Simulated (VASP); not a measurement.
Method: PBE GGA, VASP's PBE PAW potentials (set 64) (plane waves; VASP).

VASP input:

### POSCAR
```
Re2P
1.0
  4.0425170000   0.0000000000   0.0000000000
 -2.0212590000   3.5009230000   0.0000000000
  0.0000000000   0.0000000000   4.9531940000
P Re
2 4
Cartesian
 -0.0000023546   2.3339498336   1.2382985000
  2.0212603546   1.1669731664   3.7148955000
  0.0000000000   0.0000000000   0.0000000000
  0.0000000000   0.0000000000   2.4765970000
 -0.0000023546   2.3339498336   3.7148955000
  2.0212603546   1.1669731664   1.2382985000
```

File KPOINTS:
```
kpoints
0
G
5 5 4
0 0 0
```

INCAR:
```
SYSTEM = Re2P
PREC = Accurate; ENCUT = 300; LREAL = F
LASPH = T
EDIFF = 1E-8; NELM = 100; ALGO = Normal
LMAXMIX = 6
ISMEAR = -1; SIGMA = 0.1
GGA = PE
IBRION = 8; NSW = 1; ISIF = 2
LWAVE = F; LCHARG = F
LEPSILON = T
```

POTCAR, in this order: P Re (PBE.64 set). Program: vasp_std.

At this cut-off the stress carries a Pulay error, which pulls relaxed volumes low.  Unless said otherwise, spin-orbit coupling is left out, though it shifts the bands of the heavy elements here.

### Question
What does the run give for the energy per atom (σ→0), pressure, band gap (on the k-mesh)?

### Answer

energy per atom (σ→0): -9.110 eV/atom
band gap (on the k-mesh): none (metal, semimetal or under 0.01 eV)
pressure: 77.25 GPa

OSZICAR:
```
...
RMM:  19    -0.181858003925E+00   -0.37339E-07   -0.29197E-06  2158   0.104E-03    0.644E-06
RMM:  20    -0.181857903136E+00    0.10079E-06   -0.98245E-07  2128   0.103E-03    0.558E-06
RMM:  21    -0.181857977606E+00   -0.74470E-07   -0.33242E-06  2142   0.103E-03    0.459E-06
RMM:  22    -0.181857925049E+00    0.52557E-07   -0.18252E-06  2205   0.102E-03    0.393E-06
RMM:  23    -0.181857936338E+00   -0.11289E-07   -0.33773E-06  2225   0.102E-03    0.336E-06
RMM:  24    -0.181857967707E+00   -0.31370E-07   -0.26484E-06  2222   0.101E-03    0.333E-06
RMM:  25    -0.181857905186E+00    0.62521E-07   -0.23264E-06  2250   0.102E-03    0.334E-06
 Linear response finished
```

The structure was generated: Re2P was put into an ordered model structure, which need not be its known phase. The cell was not relaxed at this level. The k-mesh is coarse (spacing up to 0.36 per Å, 2π included), so the numbers may not be converged in it. The run is one of a series of settings (EDIFF = 1E-8, IBRION = 8, LEPSILON = .TRUE., NSW = 1 against the base run), some of them coarse on purpose.
